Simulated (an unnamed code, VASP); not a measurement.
# CrBr in VASP and in the unnamed code

Contents of POSCAR:

```
CrBr
1.0
    0.0000000000      2.6606883400      2.6606883400
    2.6606883400      0.0000000000      2.6606883400
    2.6606883400      2.6606883400      0.0000000000
Cr Br
1 1
Direct
    0.0000000000      0.0000000000      0.0000000000
    0.5000000000      0.5000000000      0.5000000000
```

Contents of INCAR.step1:

```
SYSTEM = CrBr
ALGO = Normal ; EDIFF = 1E-4
ENCUT = 520 ; GGA = PE
ISMEAR = -1 ; LASPH = .True.
LCHARG = .False. ; LREAL = .False.
LWAVE = .True. ; NBANDS = 16
NELM = 100 ; PREC = Accurate
SIGMA = 0.1
```

INCAR.step2

```
SYSTEM = CrBr
ALGO = Normal ; EDIFF = 1E-6
ENCUT = 520 ; ISIF = 2
ISMEAR = -1 ; ISTART = 1
LASPH = .True. ; LCHARG = .True.
LELF = .True. ; LMIXTAU = .True.
LREAL = .False. ; LVHAR = .True.
LWAVE = .False. ; METAGGA = R2SCAN
NBANDS = 16 ; NELM = 100
PREC = Accurate ; SIGMA = 0.1
```

File KPOINTS:

```
k-points
0
Gamma
  6 6 6
  0 0 0
```

Input for the unnamed code:

```yaml
crystal:
  lattice:
    - [0.0, 2.66068834, 2.66068834]
    - [2.66068834, 0.0, 2.66068834]
    - [2.66068834, 2.66068834, 0.0]
  atoms:
    - { symbol: Cr, position: [0.0, 0.0, 0.0] }
    - { symbol: Br, position: [0.5, 0.5, 0.5] }
  symmetry: { tolerance: 0.0003 }
kpoints:
  mp_grid: { grid: [6, 6, 6], shift: [0, 0, 0] }
magnetization:
  spin_polarized: false
scf:
  occupations: { method: fermi_dirac }
hamiltonian:
  pseudopotentials: { kind: paw }
  xc: r2scan
basis:
  ecutwfc: 500
output:
  forces: true
  stress: true
  eigenvalues: true
  write_density: true
  write_potential: true
  elf: true
  volumetric_format: npy
```

The cell was built by a generator and needn't be a form met in nature.

Alike in both runs: task single point; functional r2SCAN; k mesh 6 × 6 × 6; no spin polarisation.

```csv
,VASP,unnamed code
version,VASP 6.6.1,unnamed code
potentials or method,"VASP PAW PBE potentials, release 64 (Cr_pv, Br)",PAW plane waves
plane-wave cutoff (eV),520,500
occupations,"fermi-dirac, width 0.1 eV",fermi-dirac
valence electrons in the cell,19,21
```

|  | VASP | unnamed code | unnamed code less VASP |
| --- | --- | --- | --- |
| gap on the k mesh at the Fermi level (eV) | none | none | - |
| pressure (GPa) | -4.6 | -4.6 | -0.03 |

A gap of «none» marks a metal or a gap that the smearing closes. The two sets of potentials don't hold the same shells in valence.

Caveats: the PAW data sets were made with another functional, which shifts forces and pressure a little (VASP); an odd number of electrons without spin polarisation forces a metal; a magnetic or distorted state may lie lower; the run has no spin polarisation; semilocal functionals often make such compounds metallic where correlation or magnetic order opens a gap, which also shifts bond lengths. Spin polarisation is off, so any magnetic state and its effect on volume and gap are missing.

Cost of the runs:

|  | VASP | unnamed code |
| --- | --- | --- |
| wall time | not given | 1.6 s |
| run on | 1 core | 1 thread |
| processor | Intel Xeon Platinum 8488C (Sapphire Rapids) | Intel Xeon 6975P-C (Granite Rapids) |
| launch command | `mpirun -np 1 vasp_std > vasp.out` | `dft run input.yaml --threads 1 --pin off --max-ram 2560MiB --backend cpu --events-out ev --progress --plain --runs-dir out` |

Each run was timed once on a shared host, so it is rough. A run may also have computed things that aren't shown. The unnamed code was a development build.
